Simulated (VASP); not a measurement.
InSb (zinc blende) is relaxed at rising pressure, each step from the one before. Symmetry mostly holds the structure type, and other phases were not tried, though real InSb leaves the zinc blende structure well below most of these pressures. From 5 GPa up the mesh follows the cell, while the run at 0 GPa has a denser one, and a change of mesh leaves a small step in the series.

InSb has the cubic space group F-43m (No. 216), the zinc blende structure, Pearson symbol cF8. Conventional cell: a = 6.5184 Å, b = 6.5184 Å, c = 6.5184 Å, α = 90.00°, β = 90.00°, γ = 90.00°. In on 4a has 4 Sb at 2.823 Å (tetrahedral). Sb on 4c is coordinated by 4 In at 2.823 Å (tetrahedral). (Neighbours: up to the widest gap in distance over summed covalent radii, below 1.35, at either atom; cation-cation and far metal-metal contacts left out.)
(The calculation used a cell of 2 atoms; values per cell refer to that cell.)

The numbers are results of PBEsol GGA, VASP's PBE PAW potentials (set 64) (plane waves; VASP), not measurements. Settings: 500 eV cut-off, Γ-centred meshes as in the table, first-order Methfessel-Paxton smearing of 0.10 eV at 0 GPa and Gaussian smearing of 0.05 eV at all higher pressures, potentials In_d Sb.

```
P (GPa)  V (Å³/atom)  H − H(0) (eV/atom)  space group    k-mesh
-------  -----------  ------------------  -----------  --------
0              34.62               0.000        F-43m  10×10×10
5                  ?                   ?        F-43m     7×7×7
10             29.57               1.986        F-43m     7×7×7
20             26.86               3.738        F-43m     8×8×8
30             25.06               5.355        F-43m     8×8×8
45                 ?                   ?        F-43m     8×8×8
```

Task: Some entries are withheld; supply them.

Result: 
- 5, V (Å³/atom): 31.57
- 5, H − H(0) (eV/atom): 1.035
- 45, V (Å³/atom): 23.13
- 45, H − H(0) (eV/atom): 7.607

Pressures at which the relaxation failed are left out.

The compound is InSb in the zinc blende structure.
